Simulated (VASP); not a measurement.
VASP runs on LaB$_{6}$ (space group Pm-3m) share one base input (PBE GGA, plane waves, VASP's PBE PAW potentials (set 64)) and change the settings named in each case.

**POSCAR**
```
LaB6
4.1862460
  1.0000000000   0.0000000000   0.0000000000
  0.0000000000   1.0000000000   0.0000000000
  0.0000000000   0.0000000000   1.0000000000
La B
1 6
Cart
  0.0000000000   0.0000000000   0.0000000000
  0.8001200000   0.5000000000   0.5000000000
  0.1998800000   0.5000000000   0.5000000000
  0.5000000000   0.8001200000   0.5000000000
  0.5000000000   0.1998800000   0.5000000000
  0.5000000000   0.5000000000   0.8001200000
  0.5000000000   0.5000000000   0.1998800000
```

### INCAR
```
# general
SYSTEM  = LaB6
PREC    = Accurate
ENCUT   = 400
LREAL   = F
LASPH   = T

# electronic loop
EDIFF   = 1E-6
NELM    = 100
ALGO    = Normal
LMAXMIX = 6

# smearing
ISMEAR  = 0
SIGMA   = 0.136

# functional
GGA     = PE

# ions
ISIF    = 2

# output
LWAVE   = F
LCHARG  = F
```

### KPOINTS
```
Automatic mesh
0
Gamma
7 7 7
0 0 0
```

POTCAR, in this order: La B (PBE.64 set). Program: vasp_std.

```
change                                                                                                                                                                          E(σ→0) (eV/atom)  pressure (GPa)  largest force (eV/Å)  −TS (eV)
------------------------------------------------------------------------------------------------------------------------------------------------------------------------------  ----------------  --------------  --------------------  --------
base run                                                                                                                                                                                 -7.0006           -3.77                 0.039   -0.0178
GGA removed, POTCAR La B (LDA.64 set)                                                                                                                                                    -7.7445          -10.65                 0.204   -0.0178
GGA_COMPAT = .FALSE., LNONCOLLINEAR = .TRUE., LSORBIT = .TRUE., MAGMOM = 0.0 0.0 0.0 0.0 0.0 0.0 0.0 0.0 0.0 0.0 0.0 0.0 0.0 0.0 0.0 0.0 0.0 0.0 0.0 0.0 0.0, program vasp_ncl           -7.0415           -3.79                 0.041   -0.0179
KPOINTS 5×5×5 Γ-centred mesh                                                                                                                                                             -7.0001           -3.84                 0.048   -0.0211
```
 Energies of different potentials or functionals have different zeros.  At 400 eV the pressure can carry a Pulay error.

Left out are runs that ran out of time, are held back, or changed the cell or the kind of run, fixed moments of cells without a moment, rows past the twelfth, gaps on odd meshes, pressures of charged cells and columns that move by less than the noise.

The structure comes from a computed database's LaB6 entry; how it stands against other phases isn't given here. The cell was not relaxed at this level, its lattice was scaled by up to 2.5 %.
